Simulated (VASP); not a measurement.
## SnPbO₃ in VASP 6.6.1, single-point calculation

INCAR

```
PREC = Accurate
NSW = 0
LWAVE = .FALSE.
ISMEAR = -1
LCHARG = .FALSE.
LREAL = .FALSE.
ISYM = 0
LASPH = .TRUE.
ENCUT = 520
NELM = 120
IBRION = -1
GGA = PE
EDIFF = 1E-7
SIGMA = 0.02
NBANDS = 31
ISIF = 2
```

KPOINTS

```
KPOINTS created by Atomic Simulation Environment
0
Gamma
4 4 4
0 0 0
```

POSCAR

```
Pb Sn O
 1.0000000000000000
     4.0755601958999996    0.0000000000000000    0.0000000000000000
     0.0000000000000000    4.0755601958999996    0.0000000000000000
     0.0000000000000000    0.0000000000000000    3.9125377879999998
 Pb  Sn  O
   1   1   3
Cartesian
  0.0000000000000000  0.0000000000000000  0.0000000000000000
  2.0377800979499998  2.0377800979499998  1.9562688940000004
  2.0377800979499998  2.0377800979499998  0.0000000000000000
  2.0377800979499998  0.0000000000000000  1.9562688940000004
  0.0000000000000000  2.0377800979499998  1.9562688940000004
```

The recommended PBE PAW datasets give the neutral cell 46 valence electrons.

Command

```
mpirun -np 1 vasp_std
```

OSZICAR

```
N       E                     dE             d eps       ncg     rms          rms(c)
DAV:   1     0.561984091654E+03    0.56198E+03   -0.22612E+04  2372   0.216E+03
DAV:   2     0.467073829977E+02   -0.51528E+03   -0.48416E+03  2369   0.575E+02
DAV:   3    -0.306600260310E+02   -0.77367E+02   -0.75375E+02  2635   0.207E+02
DAV:   4    -0.343067843752E+02   -0.36468E+01   -0.36340E+01  2602   0.478E+01
DAV:   5    -0.344288142649E+02   -0.12203E+00   -0.12201E+00  3011   0.923E+00    0.148E+01
DAV:   6    -0.286260995250E+02    0.58027E+01   -0.19039E+01  3146   0.542E+01    0.543E+00
DAV:   7    -0.287353379909E+02   -0.10924E+00   -0.21732E+00  2477   0.861E+00    0.300E+00
DAV:   8    -0.287001959312E+02    0.35142E-01   -0.25248E-01  3012   0.466E+00    0.747E-01
DAV:   9    -0.286874342699E+02    0.12762E-01   -0.43411E-02  3600   0.256E+00    0.122E-01
DAV:  10    -0.286882477924E+02   -0.81352E-03   -0.73615E-03  2575   0.574E-01    0.924E-02
DAV:  11    -0.286885001287E+02   -0.25234E-03   -0.11317E-03  3111   0.503E-01    0.516E-02
DAV:  12    -0.286884407973E+02    0.59331E-04   -0.18148E-04  3478   0.164E-01    0.202E-02
DAV:  13    -0.286884348785E+02    0.59187E-05   -0.72144E-05  3490   0.937E-02    0.739E-03
DAV:  14    -0.286884350917E+02   -0.21319E-06   -0.88868E-06  2629   0.215E-02    0.325E-03
DAV:  15    -0.286884347164E+02    0.37534E-06   -0.31223E-07  2634   0.548E-03    0.174E-03
DAV:  16    -0.286884344509E+02    0.26542E-06   -0.10351E-07  1804   0.479E-03    0.582E-04
DAV:  17    -0.286884344717E+02   -0.20748E-07   -0.87306E-08  1498   0.211E-03
   1 F= -.28688434E+02 E0= -.28688434E+02  d E =-.236616E-10
```

From OUTCAR

```
k-points           NKPTS =     36   k-points in BZ     NKDIM =     36   number of bands    NBANDS=     31

   NELECT =      46.0000    total number of electrons

   dimension x,y,z NGX =    30 NGY =   30 NGZ =   30
   dimension x,y,z NGXF=    60 NGYF=   60 NGZF=   60

  energy-cutoff  :      520.00
  volume of cell :       64.99
      direct lattice vectors                 reciprocal lattice vectors
     4.075560196  0.000000000  0.000000000     0.245365042  0.000000000  0.000000000
     0.000000000  4.075560196  0.000000000     0.000000000  0.245365042  0.000000000
     0.000000000  0.000000000  3.912537788     0.000000000  0.000000000  0.255588586

 k-points in reciprocal lattice and weights: KPOINTS created by Atomic Simulation Env
   0.00000000  0.00000000  0.00000000       0.016
   0.25000000  0.00000000  0.00000000       0.031
   0.00000000  0.25000000  0.00000000       0.031
   0.50000000  0.00000000  0.00000000       0.016
   0.00000000  0.50000000  0.00000000       0.016
   0.25000000  0.25000000  0.00000000       0.031
  -0.25000000  0.25000000  0.00000000       0.031
   0.50000000  0.25000000  0.00000000       0.031
   ...

 E-fermi :   7.3016

 k-point     1 :       0.0000    0.0000    0.0000
  band No.  band energies     occupation
      1     -14.0522      2.00000
      2     -13.7558      2.00000
      3     -12.7831      2.00000
      4     -12.7551      2.00000
      5     -12.7551      2.00000
      6     -11.6965      2.00000
      7      -8.7435      2.00000
      8      -8.6694      2.00000
      9      -8.4957      2.00000
     10      -8.4800      2.00000
     11      -8.4800      2.00000
     12      -7.6938      2.00000
     13      -7.5599      2.00000
     14       1.0180      2.00000
     15       1.3100      2.00000
     16       1.4025      2.00000
     17       1.4025      2.00000
     18       5.3672      2.00000
     19       5.4286      2.00000
     20       5.4286      2.00000
     21       5.6053      2.00000
     22       5.6053      2.00000
     23       5.7441      2.00000
     24       8.8403      0.00000
     25      14.0772      0.00000
     26      14.0772      0.00000
     27      14.4206      0.00000
     28      16.6699      0.00000
     29      16.8317      0.00000
     30      19.2535      0.00000
     31      19.9090      0.00000

 k-point     2 :       0.2500    0.0000    0.0000
  band No.  band energies     occupation
      1     -14.0317      2.00000
      2     -13.6224      2.00000
      3     -12.7928      2.00000
      4     -12.7647      2.00000
      5     -12.7541      2.00000
      6     -11.3751      2.00000
      7      -8.9905      2.00000
      8      -8.6284      2.00000
      9      -8.5154      2.00000
     10      -8.4994      2.00000
     11      -8.4804      2.00000
     12      -8.2042      2.00000
     13      -7.6637      2.00000
     14       0.1991      2.00000
     15       1.5385      2.00000
     16       1.6885      2.00000
     17       2.3329      2.00000
     18       5.1926      2.00000
     19       5.2747      2.00000
     20       5.4441      2.00000
     21       5.6628      2.00000
     22       5.6682      2.00000
     23       5.7546      2.00000
     24      10.3950      0.00000
     25      11.9719      0.00000
     26      13.4774      0.00000
     27      13.7977      0.00000
     28      17.5018      0.00000
     29      18.7337      0.00000
     30      19.0419      0.00000
     31      19.6395      0.00000

 ...

  Total        4.3228388      4.3228341      8.5622099     -0.0000015     -0.0000014     -0.0000001
  in kB      106.5728189    106.5727028    211.0878737     -0.0000360     -0.0000343     -0.0000018
  external PRESSURE =     141.4111318 kB  Pullay stress =       0.0000000 kB

 POSITION                                       TOTAL-FORCE (eV/Angst)
 -----------------------------------------------------------------------------------
      0.00000      0.00000      0.00000         0.000002      0.000000     -0.000001
      2.03778      2.03778      1.95627         0.000000     -0.000001      0.000001
      2.03778      2.03778      0.00000        -0.000001      0.000001      0.000001
      2.03778      0.00000      1.95627        -0.000001     -0.000000     -0.000001
      0.00000      2.03778      1.95627        -0.000001     -0.000000     -0.000001
 -----------------------------------------------------------------------------------
    total drift:                                0.000005      0.000000     -0.000002

  FREE ENERGIE OF THE ION-ELECTRON SYSTEM (eV)
  ---------------------------------------------------
  free  energy   TOTEN  =       -28.6884344717 eV

  energy  without entropy=      -28.6884344717  energy(sigma->0) =      -28.68843447
```

It converged. Results: gap between bands v and c on the k mesh 1.95 eV; least direct gap on the k mesh 2.67 eV; pressure 14.1 GPa. Band v is the last that the valence electrons fill when counted band by band, and c is the next.

On sound settings PBE gives a gap of 1.95 eV on its mesh and a pressure of 14.1 GPa for the intended cell.

The run took about 70 s on one core of a shared host (Intel Xeon Platinum 8488C) and held 0.22 GiB at most.
